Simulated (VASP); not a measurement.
# CuMo7 (Fm-3m) in VASP: a series of runs, part 2 of 2

VASP 6.6.1.

### 4 Relaxation of cell and atoms, PBE

This run uses another cell than the first one, of 23.12 Å³/atom, 1.103 times its volume.

Contents of INCAR:

```
SYSTEM = CuMo7
PREC = Normal
ENCUT = 520
EDIFF = 1E-4
ISMEAR = 0
SIGMA = 0.15
LREAL = .False.
LASPH = .True.
NELM = 60
ALGO = Fast
ISIF = 3
LWAVE = .False.
LCHARG = .False.
GGA = PE
IBRION = 2
NSW = 24
EDIFFG = -0.08
```

Contents of KPOINTS:

```
Automatic mesh
0
Gamma
  3 3 3
  0 0 0
```

Contents of POSCAR:

```
CuMo7
1.0
    6.3830427000      0.0000000000      0.0000000000
   -3.1915213500      5.5278771300      0.0000000000
    0.0000000000      0.0000000000      5.2414415400
Cu Mo
1 7
Direct
    0.0000000000      0.0000000000      0.0000000000
    0.0007110000      0.5003555000      0.0000000000
    0.4996445000      0.5003555000      0.0000000000
    0.4996445000      0.9992890000      0.0000000000
    0.1673700000      0.3347400100      0.5000000000
    0.1673700000      0.8326300000      0.5000000000
    0.6652599900      0.8326300000      0.5000000000
    0.6666666700      0.3333333300      0.5000000000
```

Potentials or basis: VASP PAW PBE potentials, release 64 (Cu, Mo_sv).

Launch:

```sh
$ cat potpaw_PBE.64/Cu/POTCAR potpaw_PBE.64/Mo_sv/POTCAR > POTCAR
$ mpirun -np 1 vasp_std > vasp.out
```

OUTCAR:

```text
SYSTEM = CuMo7
   PREC = Normal
   ENCUT = 520
   EDIFF = 1E-4
   ISMEAR = 0
   LREAL = .False.
   LASPH = .True.
   NELM = 60
   ISIF = 3
   GGA = PE
   IBRION = 2
   NSW = 24
   EDIFFG = -0.08

 ion  position               nearest neighbor table
   1  0.000  0.000  0.000-
   2  0.001  0.500  0.000-   4 3.18   3 3.18   4 3.20   3 3.20   5 3.20   5 3.20   6 3.20   6 3.20
                             8 3.21   8 3.21
   3  0.500  0.500  0.000-   4 3.18   2 3.18   4 3.20   2 3.20   7 3.20   7 3.20   5 3.20   5 3.20
                             8 3.21   8 3.21
   4  0.500  0.999  0.000-   2 3.18   3 3.18   2 3.20   3 3.20   7 3.20   7 3.20   6 3.20   6 3.20
                             8 3.21   8 3.21
   5  0.167  0.335  0.500-   6 3.18   7 3.18   8 3.19   8 3.19   2 3.20   2 3.20   3 3.20   3 3.20
                             6 3.20   7 3.20
   6  0.167  0.833  0.500-   5 3.18   7 3.18   8 3.19   8 3.19   2 3.20   2 3.20   4 3.20   4 3.20
                             5 3.20   7 3.20
   7  0.665  0.833  0.500-   5 3.18   6 3.18   8 3.19   8 3.19   4 3.20   4 3.20   3 3.20   3 3.20
                             5 3.20   6 3.20
[... 726 lines left out ...]
 number of electron     108.9999998 magnetization

------------------------ aborting loop because EDIFF is reached ----------------------------------------
[... 79 lines left out ...]
--------------------------------------- Ionic step       23  -------------------------------------------

 number of electron     109.0000002 magnetization

 Free energy of the ion-electron system (eV)
  ---------------------------------------------------
  ext. energy  EPLUGINS =         0.00000000
  ---------------------------------------------------
  free energy    TOTEN  =       -77.42570304 eV

  energy without entropy =      -77.34776374  energy(sigma->0) =      -77.38673339

 E-fermi :  11.4652     XC(G=0): -13.1466

 val. band max:       11.4066875316   @ k =   0.3333   0.3333   0.0000
 cond. band min:      11.6092699953   @ k =   0.3333   0.3333   0.0000
 fundamental gap:      0.2025824637
 Fermi energy:        11.4652044323

 k-point     1 :       0.0000    0.0000    0.0000
  band No.  band energies     occupation
      1     -49.4865      2.00000
      2     -49.2579      2.00000
      3     -49.2579      2.00000
      4     -49.2456      2.00000
      5     -49.1918      2.00000
      6     -49.0901      2.00000
[... 432 lines left out ...]
  FREE ENERGIE OF THE ION-ELECTRON SYSTEM (eV)
  ---------------------------------------------------
  free  energy   TOTEN  =       -77.4257030426 eV

  energy  without entropy=      -77.3477637421  energy(sigma->0) =      -77.38673339

 reached required accuracy - stopping structural energy minimisation
```

OSZICAR:

```text
N       E                     dE             d eps       ncg     rms          rms(c)
DAV:   1     0.155344266779E+04    0.15534E+04   -0.62209E+04   884   0.178E+03
DAV:   2     0.300185395861E+02   -0.15234E+04   -0.14854E+04   833   0.554E+02
DAV:   3    -0.666969977170E+02   -0.96716E+02   -0.88266E+02  1063   0.137E+02
DAV:   4    -0.741856709381E+02   -0.74887E+01   -0.69964E+01  1176   0.306E+01
[... 553 lines left out ...]
DAV:   1    -0.774292034782E+02   -0.27126E-02   -0.80380E-02   931   0.195E+00    0.784E-01
RMM:   2    -0.774259060835E+02    0.32974E-02   -0.93729E-03   949   0.598E-01    0.299E-01
RMM:   3    -0.774261539375E+02   -0.24785E-03   -0.71201E-03   979   0.390E-01    0.168E-01
RMM:   4    -0.774256921777E+02    0.46176E-03   -0.92294E-04   653   0.210E-01    0.810E-02
RMM:   5    -0.774257030426E+02   -0.10865E-04   -0.38448E-04   562   0.932E-02
  23 F= -.77425703E+02 E0= -.77386733E+02  d E =-.267243E-02
```

CONTCAR:

```text
CuMo7
   1.00000000000000
     5.4737415999191734    0.0000000000000000    0.0000000000000000
    -2.7368707999595867    4.7403992782496340    0.0000000000000000
     0.0000000000000000    0.0000000000000000    4.8027312851029338
  Cu              Mo
     1     7
Direct
     0.0000000000000000    0.0000000000000000    1.0000000000000000
     0.0091301452589070    0.5045650726299452    0.0000000000000000
     0.4954349273710452    0.5045650726299452    0.0000000000000000
     0.4954349273700548    0.9908698547401026    0.0000000000000000
     0.1660378037086119    0.3320756174172246    0.5000000000000000
     0.1660378037078068    0.8339621962913881    0.5000000000000000
     0.6679243825835804    0.8339621962913881    0.5000000000000000
     0.6666666699999979    0.3333333300000021    0.5000000000000000

  0.00000000E+00  0.00000000E+00  0.00000000E+00
  0.00000000E+00  0.00000000E+00  0.00000000E+00
  0.00000000E+00  0.00000000E+00  0.00000000E+00
  0.00000000E+00  0.00000000E+00  0.00000000E+00
  0.00000000E+00  0.00000000E+00  0.00000000E+00
  0.00000000E+00  0.00000000E+00  0.00000000E+00
  0.00000000E+00  0.00000000E+00  0.00000000E+00
  0.00000000E+00  0.00000000E+00  0.00000000E+00
```

Run time: 16 min. Hardware: 1 thread of Intel Xeon 6975P-C (Granite Rapids), shared host; peak memory 0.24 GiB.

Results:

```
Free energy                            : -77.4257 eV
Relaxed volume                         : 15.58 Å³/atom
Relaxed cell                           : a = 5.474 Å, b = 5.474 Å, c = 4.803 Å, α = 90.00°, β = 90.00°, γ = 120.00°
Space group after relaxing (to 0.05 Å) : P-6m2 (No. 187)
Energy gained by relaxing              : 1313.3 meV/atom
Ionic steps                            : 23
Pressure after relaxing                : 0.4 GPa
Largest force after relaxing           : 0.014 eV/Å
Band gap on the k mesh                 : none (metal or under the smearing width)
```

Forces in eV/Å, atoms in the order of the input:
```
Cu   0.000  0.000  0.000
Mo   0.012  0.007  0.000
Mo  -0.012  0.007  0.000
Mo   0.000 -0.014  0.000
Mo   0.000  0.002  0.000
Mo   0.002 -0.001  0.000
Mo  -0.002 -0.001  0.000
Mo   0.000  0.000  0.000
```

The path:
| step | energy change (eV) | largest force (eV/Å) | pressure (GPa) | volume (Å³) |
| --- | --- | --- | --- | --- |
| 1 | 0.0000 | 0.5289 | -37.53 | 184.94 |
| 2 | 541.0171 | 4.0727 | 485.88 | 74.54 |
| 3 | -4.1275 | 0.5609 | -26.01 | 162.61 |
| 4 | -7.3478 | 0.5940 | -29.30 | 151.32 |
| 5 | 259.3826 | 0.2449 | 66.58 | 108.45 |
| 6 | -32.0200 | 3.7621 | 349.16 | 133.82 |
| 7 | -7.6344 | 0.5979 | -28.39 | 149.73 |
| 8 | -8.9400 | 0.6078 | -22.55 | 141.63 |
| 9 | -9.4518 | 0.5976 | -18.12 | 137.69 |
| 10 | -9.6684 | 0.5944 | -15.18 | 135.75 |
| 11 | -9.7657 | 0.5899 | -14.61 | 134.78 |
| 12 | -10.4102 | 0.3583 | -4.30 | 127.20 |
| 13 | -10.4820 | 0.2234 | -0.45 | 124.83 |
| 14 | -10.4903 | 0.2239 | 3.42 | 123.75 |
| 15 | -10.4872 | 0.2262 | 1.04 | 124.29 |
| 16 | -10.4883 | 0.2274 | 1.60 | 124.09 |
| 17 | -10.4944 | 0.0587 | -2.21 | 126.05 |
| 18 | -10.5036 | 0.1142 | -0.48 | 125.14 |
| 19 | -10.5036 | 0.1032 | -1.49 | 125.28 |
| 20 | -10.5036 | 0.1137 | -0.76 | 125.21 |
| 21 | -10.5051 | 0.0222 | 0.86 | 124.43 |
| 22 | -10.5071 | 0.0379 | -0.98 | 124.73 |
| 23 | -10.5063 | 0.0144 | 0.38 | 124.62 |

Final structure:
```xyz
8
Lattice="5.4737 0.0000 0.0000 -2.7369 4.7404 0.0000 0.0000 0.0000 4.8027" Properties=species:S:1:pos:R:3 pbc="T T T"
Cu    0.0000    0.0000    4.8027
Mo   -1.3310    2.3918    0.0000
Mo    1.3310    2.3918    0.0000
Mo    0.0000    4.6971    0.0000
Mo    0.0000    1.5742    2.4014
Mo   -1.3736    3.9533    2.4014
Mo    1.3736    3.9533    2.4014
Mo    2.7369    1.5801    2.4014
```

Caveat: the k mesh is coarse (spacing up to 0.40 Å⁻¹), so the values aren't converged; the volume moved by over 15 % at a fixed basis, so the end points are rough; the relaxation stopped at a loose force limit of 0.08 eV/Å, so its end isn't a converged minimum.
